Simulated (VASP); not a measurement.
# A VASP 6.6.1 single-point calculation on CaI2

INCAR

```
MAGMOM = 1 1 -1
ISMEAR = 0
PREC = Accurate
LCHARG = .FALSE.
LASPH = .TRUE.
ISYM = 0
SIGMA = 0.01
EDIFF = 1E-7
LWAVE = .FALSE.
ENCUT = 520
NELECT = 24.5
GGA = PS
LREAL = .FALSE.
NBANDS = 19
NELM = 91
ISPIN = 2
ISIF = 2
IBRION = -1
NSW = 0
```

KPOINTS

```
KPOINTS created by Atomic Simulation Environment
0
Gamma
4 4 4
0 0 0
```

POSCAR

```
Ca I
 1.0000000000000000
     4.4679959928146991    0.0000000000000000    0.0000000000000000
    -2.2339979964073495    3.8693980337846043   -0.0000000000000000
     0.0000000000000000   -0.0000000000000000    6.9731823903590682
 Ca  I
   1   2
Cartesian
 -0.0000000000000000 -0.0000000000000000 -0.0000000000000000
 -0.0000000000000001  2.5795986891897362  1.7718475793023558
  2.2339979964073491  1.2897993445948681  5.2013348110567117
```

The recommended PBE PAW datasets give the neutral cell 24 valence electrons.

Command

```
mpirun -np 1 vasp_std
```

OSZICAR

```
N       E                     dE             d eps       ncg     rms          rms(c)
DAV:   1     0.165433686666E+03    0.16543E+03   -0.10057E+04  2736   0.106E+03
DAV:   2     0.151716214258E+01   -0.16392E+03   -0.16114E+03  3557   0.239E+02
DAV:   3    -0.719696321361E+01   -0.87141E+01   -0.86675E+01  3502   0.534E+01
DAV:   4    -0.779975350826E+01   -0.60279E+00   -0.60074E+00  5041   0.111E+01
DAV:   5    -0.780331565896E+01   -0.35622E-02   -0.35563E-02  3606   0.105E+00    0.695E+00
DAV:   6    -0.785507904144E+01   -0.51763E-01   -0.10696E+00  3564   0.567E+00    0.323E+00
DAV:   7    -0.794528353763E+01   -0.90204E-01   -0.20261E-01  3574   0.280E+00    0.220E+00
DAV:   8    -0.796138151007E+01   -0.16098E-01   -0.49863E-02  3801   0.125E+00    0.942E-01
DAV:   9    -0.796225197537E+01   -0.87047E-03   -0.12565E-02  3647   0.697E-01    0.269E-01
DAV:  10    -0.796349424448E+01   -0.12423E-02   -0.25426E-03  3789   0.269E-01    0.121E-01
...
DAV:  29    -0.796385924800E+01    0.12295E-05   -0.25594E-06  2895   0.733E-03    0.207E-03
DAV:  30    -0.796385877752E+01    0.47048E-06   -0.68612E-07  3723   0.377E-03    0.200E-03
DAV:  31    -0.796385813369E+01    0.64383E-06   -0.56021E-07  2955   0.351E-03    0.272E-03
DAV:  32    -0.796385847850E+01   -0.34481E-06   -0.16888E-07  2680   0.198E-03    0.230E-03
DAV:  33    -0.796385897913E+01   -0.50063E-06   -0.45811E-07  2925   0.309E-03    0.182E-03
DAV:  34    -0.796385949046E+01   -0.51134E-06   -0.65575E-07  3160   0.367E-03    0.171E-03
DAV:  35    -0.796386003358E+01   -0.54312E-06   -0.62109E-07  3302   0.360E-03    0.213E-03
DAV:  36    -0.796386072181E+01   -0.68823E-06   -0.59055E-07  3175   0.356E-03    0.282E-03
DAV:  37    -0.796386081722E+01   -0.95417E-07   -0.32588E-08  1596   0.973E-04
   1 F= -.79638608E+01 E0= -.79637598E+01  d E =-.202077E-03  mag=     0.1050
```

It converged. Results: pressure 4.1 GPa; largest force 0.01 eV/Å; magnetic moment of the cell 0.10 μB.

The cell is charged and sits in a uniform background.

On sound settings PBEsol gives a gap of 3.39 eV on its mesh and a pressure of -0.4 GPa for the intended cell.

The run took about 5.1 min on one core of a shared host (Intel Xeon Platinum 8488C) and held 0.39 GiB at most.
